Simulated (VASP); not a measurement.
# Si (Fd-3m) in VASP: a series of runs, part 2 of 2

VASP 6.6.1. The steps go on from the part before.

### 3 Single point, LDA

The input, INCAR:

```
SYSTEM = Si
PREC = Accurate ; ENCUT = 500
EDIFF = 1E-6 ; ISMEAR = 0
SIGMA = 0.02 ; LREAL = .False.
LASPH = .True. ; NELM = 120
ALGO = Normal ; ISIF = 2
LWAVE = .False. ; LCHARG = .True.
GGA = CA ; LELF = .True.
LVHAR = .True. ; NBANDS = 11
GGA_COMPAT = .False.
```

The input, KPOINTS:

```
regular mesh
0
Gamma
  12 12 12
  0 0 0
```

The input, POSCAR:

```
Si
1.0
    0.0000000000      2.7007329253      2.7007329253
    2.7007329253      0.0000000000      2.7007329253
    2.7007329253      2.7007329253      0.0000000000
Si
2
Direct
    0.0000000000      0.0000000000      0.0000000000
    0.2500000000      0.2500000000      0.2500000000
```

Potentials or basis: VASP PAW LDA potentials, release 64 (Si).

On the command line:

```sh
> cat potpaw_LDA.64/Si/POTCAR > POTCAR
> mpirun -np 1 vasp_std > vasp.out
```

OUTCAR:

```text
SYSTEM = Si
   PREC = Accurate
   ENCUT = 500
   EDIFF = 1E-6
   ISMEAR = 0
   LREAL = .False.
   LASPH = .True.
   NELM = 120
   ISIF = 2
   GGA = CA

 ion  position               nearest neighbor table
   1  0.000  0.000  0.000-   2 2.34   2 2.34   2 2.34   2 2.34
   2  0.250  0.250  0.250-   1 2.34   1 2.34   1 2.34   1 2.34

  LATTYP: Found a face centered cubic cell.
 ALAT       =     5.4014658506

  Lattice vectors:

 A1 = (   0.0000000000,   2.7007329253,   2.7007329253)
 A2 = (   2.7007329253,   0.0000000000,   2.7007329253)
 A3 = (   2.7007329253,   2.7007329253,   0.0000000000)

Analysis of symmetry for initial positions (statically):
=====================================================================
 Subroutine PRICEL returns:
 Original cell was already a primitive cell.

 Routine SETGRP: Setting up the symmetry group for a
 face centered cubic supercell.

 Subroutine GETGRP returns: Found 48 space group operations
 (whereof 24 operations were pure point group operations)
 out of a pool of 48 trial point group operations.

The static configuration has the point symmetry T_d .
 The point group associated with its full space group is O_h .

Analysis of symmetry for dynamics (positions and initial velocities):
=====================================================================
 Subroutine PRICEL returns:
 Original cell was already a primitive cell.

 Routine SETGRP: Setting up the symmetry group for a
 face centered cubic supercell.

 Subroutine GETGRP returns: Found 48 space group operations
 (whereof 24 operations were pure point group operations)
 out of a pool of 48 trial point group operations.

The dynamic configuration has the point symmetry T_d .
 The point group associated with its full space group is O_h .

 Subroutine INISYM returns: Found 48 space group operations
 (whereof 24 operations are pure point group operations),
 and found     1 'primitive' translations

----------------------------------------------------------------------------------------
[... 121 lines left out ...]
   IVDW    =     0    specifies the selected vdW correction
   LEPSILON=     F    determine dielectric tensor
   LRPA    =     F    only Hartree local field effects (RPA)
 non-spin polarized calculation
 Gauss-broadening in eV      SIGMA  =   0.02
  energy-cutoff  :      500.00
  volume of cell :       39.40
 maximum number of plane-waves:      1018
   NGX = 13   NGY = 13   NGZ = 13

 number of electron       8.0000001 magnetization

 Free energy of the ion-electron system (eV)
  ---------------------------------------------------
  ext. energy  EPLUGINS =         0.00000000
  ---------------------------------------------------
  free energy    TOTEN  =       -11.91969764 eV

  energy without entropy =      -11.91969764  energy(sigma->0) =      -11.91969764

 E-fermi :   6.0960     XC(G=0):  -9.6668

 val. band max:        5.9359402529   @ k =   0.0000   0.0000   0.0000
 cond. band min:       6.3775087405   @ k =   0.4167   0.4167   0.0000
 fundamental gap:      0.4415684876
 Fermi energy:         6.0959738614

 k-point     1 :       0.0000    0.0000    0.0000
  band No.  band energies     occupation
      1      -6.1325      2.00000
      2       5.9359      2.00000
      3       5.9359      2.00000
      4       5.9359      2.00000
      5       8.4670      0.00000
      6       8.4670      0.00000
      7       8.4670      0.00000
      8       9.3313      0.00000
      9      13.6722      0.00000
     10      13.6722      0.00000
     11      13.6827      0.00000
[... 309 lines left out ...]
 k-point    24 :      -0.4167    0.1667    0.0000
  band No.  band energies     occupation
      1      -3.4773      2.00000
      2      -0.9098      2.00000
      3       2.8900      2.00000
      4       4.3229      2.00000
      5       8.0445      0.00000
      6       9.9555      0.00000
      7      10.2933      0.00000
      8      13.8706      0.00000
      9      14.4281      0.00000
     10      14.7106      0.00000
     11      17.0343      0.00000

 [... further k-points ...]

------------------------ aborting loop because EDIFF is reached ----------------------------------------

  FORCE on cell =-STRESS in cart. coord.  units (eV):
  Direction    XX          YY          ZZ          XY          YZ          ZX
  --------------------------------------------------------------------------------------
  -------------------------------------------------------------------------------------
  Total        0.0178114      0.0178114      0.0178114     -0.0000000     -0.0000000      0.0000000
  in kB        0.7243273      0.7243273      0.7243273     -0.0000000     -0.0000000      0.0000000
  external PRESSURE =       0.7243273 kB  Pullay stress =       0.0000000 kB

 VOLUME and BASIS-vectors are now :
 -----------------------------------------------------------------------------
  energy-cutoff  :      500.00
  volume of cell :       39.40
      direct lattice vectors                 reciprocal lattice vectors
     0.000000000  2.700732925  2.700732925    -0.185134930  0.185134930  0.185134930
     2.700732925  0.000000000  2.700732925     0.185134930 -0.185134930  0.185134930
     2.700732925  2.700732925  0.000000000     0.185134930  0.185134930 -0.185134930

 POSITION                                       TOTAL-FORCE (eV/Angst)
 -----------------------------------------------------------------------------------
      0.00000      0.00000      0.00000         0.000000      0.000000      0.000000
      1.35037      1.35037      1.35037        -0.000000     -0.000000     -0.000000
 -----------------------------------------------------------------------------------
    total drift:                                0.000000      0.000000     -0.000000

  FREE ENERGIE OF THE ION-ELECTRON SYSTEM (eV)
  ---------------------------------------------------
  free  energy   TOTEN  =       -11.9196976409 eV

  energy  without entropy=      -11.9196976409  energy(sigma->0) =      -11.91969764
```

It took 20 s on 1 thread of Intel Xeon 8481C, shared host; peak memory 0.14 GiB.

What came out:

```yaml
Free_energy: -11.9197 eV
Pressure: 0.1 GPa
Band_gap_on_the_k_mesh: 0.44 eV (least direct gap 2.53 eV)
```

Levels at points of the mesh, in eV from the valence-band top:
```tsv
k point	band 1	band 2	band 3	band 4	band 5	band 6	band 7	band 8
(0.00, 0.00, 0.00)	-12.07	0.00	0.00	0.00	2.53	2.53	2.53	3.40
(0.50, 0.00, 0.00)	-9.69	-7.07	-1.21	-1.21	1.49	3.29	3.29	7.54
(0.50, 0.50, 0.00)	-7.87	-7.87	-2.90	-2.90	0.57	0.57	10.12	10.12
```

A k mesh can miss the band edges.

### 4 Relaxation of cell and atoms, LDA

The input, INCAR:

```
PREC = Accurate
ENCUT = 500
EDIFF = 1E-7
ISMEAR = 0
SIGMA = 0.02
LREAL = F
LASPH = T
NELM = 120
ALGO = Normal
ISIF = 3
LWAVE = F
LCHARG = F
GGA = CA
IBRION = 2
NSW = 100
EDIFFG = -0.002
GGA_COMPAT = F
NELMIN = 4
```

The input, KPOINTS:

```
regular mesh
0
Gamma
  12 12 12
```

POSCAR is that of step 3.

On the command line:

```sh
> cat potpaw_LDA.64/Si/POTCAR > POTCAR
> mpirun -np 1 vasp_std > vasp.out
```

It took 48 s on 1 thread of Intel Xeon 8481C, shared host; peak memory 0.14 GiB.

The run converged. Its results:

- Free energy: -11.9197 eV
- Relaxed volume: 19.71 Å³/atom
- Relaxed cell: a = 3.820 Å, b = 3.820 Å, c = 3.820 Å, α = 60.00°, β = 60.00°, γ = 60.00°
- Space group after relaxing (to 0.1 Å): Fd-3m (No. 227)
- Energy gained by relaxing: 0.0 meV/atom
- Ionic steps: 3
- Pressure after relaxing: 0.0 GPa
- Band gap on the k mesh: 0.44 eV (least direct gap 2.53 eV)

Final structure:
```xyz
2
Lattice="0.0000 2.7014 2.7014 2.7014 0.0000 2.7014 2.7014 2.7014 0.0000" Properties=species:S:1:pos:R:3 pbc="T T T"
Si    0.0000    0.0000    0.0000
Si    1.3507    1.3507    1.3507
```

Levels at points of the mesh, in eV from the valence-band top:
```
           k point  band 1  band 2  band 3  band 4  band 5  band 6  band 7  band 8
(0.00, 0.00, 0.00)  -12.06    0.00    0.00    0.00    2.53    2.53    2.53    3.39
(0.50, 0.00, 0.00)   -9.69   -7.06   -1.21   -1.21    1.48    3.29    3.29    7.54
(0.50, 0.50, 0.00)   -7.86   -7.86   -2.89   -2.89    0.58    0.58   10.11   10.11
```

### 5 Overview

```tsv
task	cell	k mesh	gap on the mesh (eV)	pressure (GPa)
single point	a = 3.819 Å, angles 60.0°, 2 atoms	10 × 10 × 10	0.45	0.1
single point	a = 3.819 Å, angles 60.0°, 2 atoms	12 × 12 × 12	0.44	0.1
relaxation of cell and atoms	relaxed from a = 3.819 Å, angles 60.0°, 2 atoms	12 × 12 × 12	0.44	0.0
```

Alike in all rows: level LDA; potentials or basis VASP PAW LDA potentials, release 64 (Si); no spin polarisation; cutoff (eV) 500; smearing gaussian 0.02 eV.

Total energies depend on the potentials used, so only differences within one code and one set of settings carry meaning.
